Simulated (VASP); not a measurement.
# TiAu: structure and properties in VASP, part 2 of 5

Wanted: the relaxed cell of TiAu and its properties. The start is a computed cell from the Materials Project.

VASP 6.6.1; PBEsol with D3(BJ); plane waves and PAW (Ti_sv, Au).

Still holding for the runs below: The k-mesh is coarse for a metal.

So far. Step 2 (Full relaxation (PBEsol + D3(BJ))): It ends with a largest force of 0.008 eV/Å and a pressure of -0.02 GPa.

## 3. Second relaxation

A relaxation keeps the plane waves of the cell it began with, so it is repeated from the new cell, on a basis made for it.

Contents of INCAR:

```
SYSTEM = TiAu
PREC = Accurate
ENCUT = 400
EDIFF = 1E-06
NELM = 100
ISMEAR = 1
SIGMA = 0.2
LREAL = .FALSE.
ALGO = Normal
GGA = PS
IVDW = 12
NBANDS = 29
LORBIT = 11
LWAVE = .FALSE.
LCHARG = .FALSE.
KPAR = 4
IBRION = 2
NSW = 60
ISIF = 3
EDIFFG = -0.01
```

Contents of POSCAR:

```
TiAu
1.0
    4.5537516112      0.0000000000      0.0000000000
    0.0000000000      2.8089588544      0.0000000000
    0.0000000000      0.0000000000      4.8635001011
Ti Au
2 2
Direct
    0.2500000000      0.0000000000      0.8166752463
    0.7500000000      0.0000000000      0.1833247537
    0.2500000000      0.5000000000      0.3211522654
    0.7500000000      0.5000000000      0.6788477346
```

Contents of KPOINTS:

```
Automatic mesh
0
Gamma
6 9 6
0 0 0
```

The projector-augmented-wave data sets are Ti_sv and Au (PBE family, release 64).

Launch:

```console
$ mpirun -np 4 vasp_std
```

Log:

```text
[banner, memory and clock lines left out]
running    4 mpi-ranks, on    1 nodes
 distrk:  each k-point on    1 cores,    4 groups
 distr:  one band on    1 cores,    1 groups

 POSCAR found type information on POSCAR TiAu
 POSCAR found :  2 types and       4 ions
 [... a notice as in an earlier step ...]

 LDA part: xc-table for (Slater+PW92), standard interpolation
 POSCAR, INCAR and KPOINTS ok, starting setup
 FFT: planning ... GRIDC
 FFT: planning ... GRID_SOFT
 FFT: planning ... GRID
 WAVECAR not read
 entering main loop
       N       E                     dE             d eps       ncg     rms          rms(c)
DAV:   1     0.471715284664E+03    0.47172E+03   -0.19997E+04  4640   0.158E+03
DAV:   2     0.209928317594E+02   -0.45072E+03   -0.43324E+03  4885   0.467E+02
DAV:   3    -0.269347193837E+02   -0.47928E+02   -0.46523E+02  7860   0.134E+02
DAV:   4    -0.298057571966E+02   -0.28710E+01   -0.28369E+01  6002   0.299E+01
DAV:   5    -0.299534503603E+02   -0.14769E+00   -0.14757E+00  6563   0.569E+00    0.189E+01
DAV:   6    -0.263806193743E+02    0.35728E+01   -0.11050E+01  5313   0.272E+01    0.722E+00
DAV:   7    -0.261935091491E+02    0.18711E+00   -0.14357E+00  6975   0.780E+00    0.347E+00
DAV:   8    -0.261926406796E+02    0.86847E-03   -0.35074E-01  6167   0.530E+00    0.170E+00
DAV:   9    -0.261701373105E+02    0.22503E-01   -0.76042E-02  6292   0.190E+00    0.538E-01
DAV:  10    -0.261667252191E+02    0.34121E-02   -0.20615E-02  6461   0.113E+00    0.887E-02
DAV:  11    -0.261668209812E+02   -0.95762E-04   -0.69215E-04  6003   0.184E-01    0.649E-02
DAV:  12    -0.261668645084E+02   -0.43527E-04   -0.10293E-04  6059   0.730E-02    0.257E-02
DAV:  13    -0.261668610792E+02    0.34292E-05   -0.42395E-05  6602   0.399E-02    0.433E-03
DAV:  14    -0.261668616475E+02   -0.56835E-06   -0.12647E-06  3330   0.106E-02
   1 F= -.28879856E+02 E0= -.28878639E+02  d E =-.288799E+02
 curvature:   0.00 expect dE= 0.000E+00 dE for cont linesearch  0.000E+00
 trial: gam= 0.00000 g(F)=  0.755E-05 g(S)=  0.316E-04 ort = 0.000E+00 (trialstep = 0.100E+01)
 search vector abs. value=  0.391E-04
 reached required accuracy - stopping structural energy minimisation
```

Wall time 9.8 s (4 MPI ranks of Intel Xeon 6975P-C (Granite Rapids), shared host); peak memory 0.84 GiB.

Parts of OUTCAR (step 3):

```text
  LATTYP: Found a simple orthorhombic cell.
 ALAT       =     2.8089588544
 B/A-ratio  =     1.6211528354
 C/A-ratio  =     1.7314244719

 Found     80 irreducible k-points:

   dimension x,y,z NGX =    30 NGY =   18 NGZ =   32
   dimension x,y,z NGXF=    60 NGYF=   36 NGZF=   64

   ENCUT  =  400.0 eV  29.40 Ry    5.42 a.u.   7.43  4.58  7.93*2*pi/ulx,y,z

   NELECT =      46.0000    total number of electrons

 E-fermi :  10.4950

 k-point     1 :       0.0000    0.0000    0.0000
  band No.  band energies     occupation
    ...
     20       7.2630      2.00000
     21       8.9724      2.00000
     22       9.8788      2.00012
     23      10.1002      2.01736
     24      10.3363      1.97671
     25      10.5654      0.44322
     26      12.2479     -0.00000
     27      12.7980     -0.00000
     28      12.8535     -0.00000
     29      13.1226     -0.00000

 k-point     2 :       0.1667    0.0000    0.0000
  band No.  band energies     occupation
    ...
     20       7.1243      2.00000
     21       9.2508      2.00000
     22       9.4563      2.00000
     23      10.0435      2.00639
     24      10.4109      1.64711
     25      10.7025     -0.05719
     26      12.1799     -0.00000
     27      12.6740     -0.00000
     28      12.8835     -0.00000
     29      13.0556     -0.00000

 Edisp (eV)   -2.71299

  Total      -0.02435    -0.03701    -0.02560     0.00000     0.00000    -0.00000
  in kB      -0.62701    -0.95305    -0.65939     0.00000     0.00000    -0.00000
  external pressure =       -0.75 kB  Pullay stress =        0.00 kB

  energy-cutoff  :      400.00
  volume of cell :       62.21
      direct lattice vectors                 reciprocal lattice vectors
     4.553751611  0.000000000  0.000000000     0.219599154  0.000000000  0.000000000
     0.000000000  2.808958854  0.000000000     0.000000000  0.356003791  0.000000000
     0.000000000  0.000000000  4.863500101     0.000000000  0.000000000  0.205613237

 POSITION                                       TOTAL-FORCE (eV/Angst)
 -----------------------------------------------------------------------------------
      1.13844      0.00000      3.97190        -0.000000     -0.000000     -0.007914
      3.41531      0.00000      0.89160         0.000000     -0.000000      0.007914
      1.13844      1.40448      1.56192         0.000000      0.000000     -0.003946
      3.41531      1.40448      3.30158         0.000000     -0.000000      0.003946
 -----------------------------------------------------------------------------------
    total drift:                                0.000000     -0.000000      0.000000

  FREE ENERGIE OF THE ION-ELECTRON SYSTEM (eV)
  ---------------------------------------------------
  free  energy   TOTEN  =       -28.8798564364 eV

  energy  without entropy=      -28.8762055073  energy(sigma->0) =      -28.87863946

 total charge
# of ion       s       p       d       tot
------------------------------------------
    1        2.201   6.136   1.929  10.266
    2        2.201   6.136   1.929  10.266
    3        0.730   0.586   8.573   9.889
    4        0.730   0.586   8.573   9.889
--------------------------------------------------
tot          5.864  13.444  21.004  40.311

[... 5 parts as in an earlier step ...]

[... 6 further parts left out ...]
```

CONTCAR:

```
TiAu
   1.00000000000000
     4.5537516112000000    0.0000000000000000    0.0000000000000000
     0.0000000000000000    2.8089588544000001    0.0000000000000000
     0.0000000000000000    0.0000000000000000    4.8635001010999996
  Ti              Au
     2     2
Direct
     0.2500000000000000    0.0000000000000000    0.8166752463000009
     0.7500000000000000    0.0000000000000000    0.1833247536999991
     0.2500000000000000    0.5000000000000000    0.3211522654000021
     0.7500000000000000    0.5000000000000000    0.6788477345999979
```

Little changed from the start: no atom moved by 0.005 Å and no cell edge by 0.1 %.

This step gave:

* free energy (TOTEN): -28.88 eV
* energy at zero smearing: -28.88 eV
* pressure: -0.07465 GPa
* SCF cycles over all ionic steps: 14

It ends with a largest force of 0.008 eV/Å and a pressure of -0.07 GPa. The volume moved by under 0.01 %: the run met its threshold at the first step.

## 4. Density, ELF and potential (PBEsol + D3(BJ))

A single point on the relaxed cell gives a clean self-consistent state, with density, ELF and potential written out.

Edit INCAR of step 3 so:

```diff
@@ -14,7 +14,5 @@
 LWAVE = .FALSE.
-LCHARG = .FALSE.
-KPAR = 4
-IBRION = 2
-NSW = 60
-ISIF = 3
-EDIFFG = -0.01
+LCHARG = .TRUE.
+ISIF = 2
+LELF = .TRUE.
+LVHAR = .TRUE.
```

POSCAR is that of step 3.

KPOINTS is that of step 3.

Launch:

```console
$ mpirun -np 4 vasp_std
```

Log:

```text
[banner, memory and clock lines left out]
running    4 mpi-ranks, on    1 nodes
 distrk:  each k-point on    4 cores,    1 groups
 distr:  one band on    1 cores,    4 groups

 POSCAR found type information on POSCAR TiAu
 POSCAR found :  2 types and       4 ions
 [... a notice as in an earlier step ...]

 LDA part: xc-table for (Slater+PW92), standard interpolation
|                                                                             |
|           W    W    AA    RRRRR   N    N  II  N    N   GGGG   !!!           |
|           W    W   A  A   R    R  NN   N  II  NN   N  G    G  !!!           |
|           W    W  A    A  R    R  N N  N  II  N N  N  G       !!!           |
|           W WW W  AAAAAA  RRRRR   N  N N  II  N  N N  G  GGG   !            |
|           WW  WW  A    A  R   R   N   NN  II  N   NN  G    G                |
|           W    W  A    A  R    R  N    N  II  N    N   GGGG   !!!           |
|                                                                             |
|     The number of bands has been changed from the values supplied in        |
|     The orbitals not found in the WAVECAR file will be initialized with     |
|     random numbers, which is usually adequate. For correlated               |
|     calculations, however, you should redo the groundstate calculation.     |
|     I found NBANDS = 29. Now, NBANDS = 32.                                  |
|                                                                             |

 POSCAR, INCAR and KPOINTS ok, starting setup
 FFT: planning ... GRIDC
 FFT: planning ... GRID_SOFT
 FFT: planning ... GRID
 WAVECAR not read
 entering main loop
       N       E                     dE             d eps       ncg     rms          rms(c)
DAV:   1     0.469182506178E+03    0.46918E+03   -0.19583E+04  5128   0.143E+03
DAV:   2     0.148700410545E+02   -0.45431E+03   -0.42995E+03  5560   0.432E+02
DAV:   3    -0.270943897225E+02   -0.41964E+02   -0.40840E+02  8152   0.120E+02
DAV:   4    -0.298428496841E+02   -0.27485E+01   -0.27239E+01  6608   0.263E+01
DAV:   5    -0.299542347671E+02   -0.11139E+00   -0.11137E+00  6728   0.434E+00    0.189E+01
DAV:   6    -0.263882908528E+02    0.35659E+01   -0.97858E+00  5440   0.247E+01    0.710E+00
DAV:   7    -0.261911067213E+02    0.19718E+00   -0.10328E+00  7296   0.650E+00    0.356E+00
DAV:   8    -0.261884528283E+02    0.26539E-02   -0.20863E-01  5888   0.463E+00    0.113E+00
DAV:   9    -0.261688983283E+02    0.19554E-01   -0.46012E-02  6440   0.189E+00    0.531E-01
DAV:  10    -0.261667571954E+02    0.21411E-02   -0.79537E-03  6600   0.739E-01    0.830E-02
DAV:  11    -0.261668358281E+02   -0.78633E-04   -0.41251E-04  6168   0.138E-01    0.515E-02
DAV:  12    -0.261668619091E+02   -0.26081E-04   -0.65859E-05  6376   0.575E-02    0.167E-02
DAV:  13    -0.261668612711E+02    0.63800E-06   -0.14425E-05  6208   0.267E-02    0.466E-03
DAV:  14    -0.261668617806E+02   -0.50950E-06   -0.95507E-07  2992   0.844E-03
   1 F= -.28879857E+02 E0= -.28878640E+02  d E =-.365051E-02
```

Elapsed: 12 s, on 4 MPI ranks; peak memory 0.6 GiB; 48 s of CPU time.

OUTCAR, selected parts (step 4):

```text
 Found     80 irreducible k-points:

   k-points           NKPTS =     80   k-points in BZ     NKDIM =     80   number of bands    NBANDS=     32

   NELECT =      46.0000    total number of electrons

 E-fermi :  10.4950

 k-point     1 :       0.0000    0.0000    0.0000
  band No.  band energies     occupation
    ...
     20       7.2630      2.00000
     21       8.9724      2.00000
     22       9.8788      2.00012
     23      10.1001      2.01736
     24      10.3363      1.97671
     25      10.5654      0.44323
     26      12.2478     -0.00000
     27      12.7979     -0.00000
     28      12.8535     -0.00000
     29      13.1221     -0.00000
    ...

 k-point     2 :       0.1667    0.0000    0.0000
  band No.  band energies     occupation
    ...
     20       7.1243      2.00000
     21       9.2508      2.00000
     22       9.4562      2.00000
     23      10.0435      2.00639
     24      10.4108      1.64709
     25      10.7025     -0.05719
     26      12.1798     -0.00000
     27      12.6740     -0.00000
     28      12.8834     -0.00000
     29      13.0555     -0.00000
    ...

 Edisp (eV)   -2.71299

  Total      -0.02241    -0.03488    -0.02399     0.00000     0.00000     0.00000
  in kB      -0.57717    -0.89824    -0.61779     0.00000     0.00000     0.00000
  external pressure =       -0.70 kB  Pullay stress =        0.00 kB

 POSITION                                       TOTAL-FORCE (eV/Angst)
 -----------------------------------------------------------------------------------
      1.13844      0.00000      3.97190        -0.000000      0.000000     -0.007876
      3.41531      0.00000      0.89160         0.000000      0.000000      0.007876
      1.13844      1.40448      1.56192         0.000000      0.000000     -0.003934
      3.41531      1.40448      3.30158         0.000000      0.000000      0.003934
 -----------------------------------------------------------------------------------
    total drift:                                0.000000     -0.000000      0.000000

  FREE ENERGIE OF THE ION-ELECTRON SYSTEM (eV)
  ---------------------------------------------------
  free  energy   TOTEN  =       -28.8798565695 eV

  energy  without entropy=      -28.8762060561  energy(sigma->0) =      -28.87863973

[... 9 parts as in an earlier step ...]

[... 5 further parts left out ...]
```

This step gave:

```yaml
scf_cycles: 14
bands: 32
pressure: -0.06977 GPa
```

Valence electrons inside each PAW sphere by angular momentum. Sphere charges, by row:

| atom | s (e) | p (e) | d (e) | tot (e) |
| --- | --- | --- | --- | --- |
| Ti1 | 2.201 | 6.136 | 1.929 | 10.27 |
| Ti2 | 2.201 | 6.136 | 1.929 | 10.27 |
| Au3 | 0.73 | 0.586 | 8.573 | 9.889 |
| Au4 | 0.73 | 0.586 | 8.573 | 9.889 |

Valence density in the bc plane at fractional x = 0.250, with atoms of Ti and Au within 0.2 Å of it. It is the smooth field of the valence electrons, not physical close to the nuclei.

Values in e/Å³, 24 rows by 15 columns, each cell a mean:
```
 2  2  1  1  0  0  0  0  0  0  0  0  1  1  2
 5  5  3  1  1  0  0  0  0  0  0  1  1  3  5
10  9  6  3  1  0  0  0  0  0  0  1  3  6  9
14 12  8  4  1  0  0  0  0  0  0  1  4  8 12
13 11  7  4  1  0  0  0  0  0  0  1  4  7 11
 9  8  5  2  1  0  0  0  0  0  0  1  2  5  8
 5  4  3  1  1  0  0  0  0  0  0  1  1  3  4
 2  1  1  1  0  0  0  0  0  0  0  0  1  1  1
 1  0  0  0  0  0  0  0  0  0  0  0  0  0  0
 0  0  0  0  0  0  0  0  0  0  0  0  0  0  0
 0  0  0  0  0  0  1  1  1  1  0  0  0  0  0
 0  0  0  0  1  1  1  1  1  1  1  1  0  0  0
 0  0  0  1  1  1  2  2  2  2  1  1  1  0  0
 0  0  0  1  1  2  3  3  3  3  2  1  1  0  0
 0  0  1  1  2  3  3  4  4  3  3  2  1  1  0
 0  0  1  1  2  3  4  4  4  4  3  2  1  1  0
 0  0  1  1  2  3  4  4  4  4  3  2  1  1  0
 0  0  1  1  2  2  3  3  3  3  2  2  1  1  0
 0  0  0  1  1  2  2  3  3  2  2  1  1  0  0
 0  0  0  0  1  1  1  2  2  1  1  1  0  0  0
 0  0  0  0  0  1  1  1  1  1  1  0  0  0  0
 0  0  0  0  0  0  0  0  0  0  0  0  0  0  0
 0  0  0  0  0  0  0  0  0  0  0  0  0  0  0
 1  1  0  0  0  0  0  0  0  0  0  0  0  0  1
```
Columns run along b (2.8 Å), rows up along c (4.9 Å). Atoms in or near the plane, at fractional coordinates: Ti at (0.00, 0.82), Au at (0.50, 0.32).

ELF in the bc plane at fractional x = 0.250, with atoms of Ti and Au within 0.2 Å of it. It is the smooth field of the valence electrons, not physical close to the nuclei.

Ten even steps from '0' (0.00) to '9' (0.97):
```
432111233211123
764321122112346
997421122112479
998532122123589
998532122123589
997432122123479
775321133112357
443211233211234
221112333321112
001123333332110
111233333333211
223334444443332
233344333344333
233432111123433
223321000012332
223320000002332
223310000001332
223320000002332
223321000012332
323332111123332
333333333333333
233334444443333
122333333333322
111123333332111
111112333321111
```
Columns run along b (2.8 Å), rows up along c (4.9 Å). Atoms in or near the plane, at fractional coordinates: Ti at (0.00, 0.82), Au at (0.50, 0.32).

Electrostatic potential energy in the bc plane at fractional x = 0.250, with atoms of Ti and Au within 0.2 Å of it. With pseudopotentials it is smooth inside the atoms' cores, unlike the true potential.

Ten even steps from '0' (-67 eV) to '9' (0 eV):
```
445789999998754
123579999997532
001368999986310
001258999985210
000257999975200
001358999985310
113479999997431
345689999998654
677899999999877
999999999999999
999999999999999
999998877889999
999986544568999
999864222246899
999642000024699
998631000013689
998520000002589
998631000013689
999742100124799
999864222246899
999986544568999
999998877889999
999999999999999
999999999999999
778999999999987
```
Columns run along b (2.8 Å; values clipped at the 3rd and 97th percentile), rows up along c (4.9 Å). Atoms in or near the plane, at fractional coordinates: Ti at (0.00, 0.82), Au at (0.50, 0.32).

In this run the pressure is -0.07 GPa, small enough to go on.

(Continued in part 3 of 5.)

[Lines on the potential files, build, host, timing and source positions are cut from VASP's logs without a mark.]

[Logs are printed without paths, hosts, clocks, repeated set-up lines and the standing remarks that a program may print on its own settings, such as how far it seeks lower states.]

[Hosts, paths, dates, database ids (printed as entryN), source tags and the programs' standing remarks are cut or masked in the printed files.]

[A measured line is paired with the nearest computed mode of its activity, which favours agreement.]

[In band tables of VASP the shares of atoms and orbitals are scaled to a sum of 1 inside the atoms' spheres.]
